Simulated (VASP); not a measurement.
# GeNH₂F: constrained RPA: how the levels kept from screening move one pair's Coulomb integrals

GeNH₂F, molecule in box, 5 atoms in the cell. PBE, constrained RPA for the effective Coulomb interaction; PAW potentials N_GW, Ge_d_GW, F_GW, H_GW (PBE set).

Room added around the molecule (Å): 8; Target states: HOMO and LUMO; Empty bands asked for: 345; Cutoff of the response function (eV): 80.

## Input

INCAR.step1:
```
ENCUT = 490
PREC = Accurate
ISMEAR = -1
SIGMA = 0.02
LASPH = T
EDIFF = 1E-7
GGA = PE
ALGO = Normal
NELM = 150
LWAVE = T
LCHARG = F
```

INCAR.step2, as INCAR.step1 but for:
```
- NELM = 150
+ NELM = 40
+ NELMIN = 12
+ NBANDS = 359
+ LOPTICS = T
```

INCAR.step3:
```
ENCUT = 490
PREC = Accurate
ISMEAR = -1
SIGMA = 0.02
LASPH = T
GGA = PE
ALGO = CRPA
NBANDS = 360
ENCUTGW = 80
PRECFOCK = Fast
LOCALIZED_BASIS = BLOCH
LWAVE = F
LCHARG = F
NTARGET_STATES = 14 15
```

INCAR.step4, as INCAR.step3 but for:
```
+ NCRPA_BANDS = 14 15
```

INCAR.step5 to INCAR.step6 change the same tag again: NCRPA_BANDS = 13 14 15 16, 12 13 14 15 16 17.

KPOINTS:
```
k-points
0
Gamma
  1 1 1
```

POSCAR:
```
GeH2NF
1.0
   10.8800000000      0.0000000000      0.0000000000
    0.0000000000     10.1600000000      0.0000000000
    0.0000000000      0.0000000000     10.3800000000
N Ge F H
1 1 1 2
Direct
    0.4414705900      0.5465797200      0.4774614600
    0.5252757300      0.4823277600      0.6144460500
    0.6322794100      0.3938730300      0.5198699400
    0.3677205900      0.6061269700      0.4846001900
    0.4647426500      0.5256840500      0.3855539500
```

Commands (each step's output is kept before the next begins):
```
cat potpaw_PBE.64/N_GW/POTCAR potpaw_PBE.64/Ge_d_GW/POTCAR potpaw_PBE.64/F_GW/POTCAR potpaw_PBE.64/H_GW/POTCAR > POTCAR
cp INCAR.step1 INCAR
mpirun -np 4 vasp_std > vasp.out
cp INCAR.step2 INCAR
mpirun -np 4 vasp_std > vasp.out
cp INCAR.step3 INCAR
mpirun -np 4 vasp_std > vasp.out
rm WFULL*.tmp
cp INCAR.step4 INCAR
mpirun -np 4 vasp_std > vasp.out
rm WFULL*.tmp
cp INCAR.step5 INCAR
mpirun -np 4 vasp_std > vasp.out
rm WFULL*.tmp
cp INCAR.step6 INCAR
mpirun -np 4 vasp_std > vasp.out
```

## Result

- Smallest screened Coulomb mean in the table (eV): 7.29
- Largest (eV): 7.51

The same integrals with different levels kept from screening:

| Transitions left out of the screening | Number of target states | Screened Coulomb mean (eV) | Screened exchange between states (eV) | Bare exchange between states (eV) |
|---|---|---|---|---|
| nothing | 2 | 7.29 | 0.42 | 1.01 |
| HOMO and LUMO (bands 14 to 15) | 2 | 7.30 | 0.63 | 1.01 |
| HOMO-1 to LUMO+1 (bands 13 to 16) | 2 | 7.46 | 0.63 | 1.01 |
| HOMO-2 to LUMO+2 (bands 12 to 17) | 2 | 7.51 | 0.65 | 1.01 |

Target levels:

| Band | Energy (eV) | Occupation |
|---|---|---|
| 14 | -6.44 | 1.00 |
| 15 | -2.08 | 0.00 |

Limits: another level lies only 0.10 eV from the targets, so small changes of the settings can swap it in.

VASP 6.6.1 took 159 s on 4 cores (Intel Xeon Platinum 8488C (Sapphire Rapids)), a shared host.
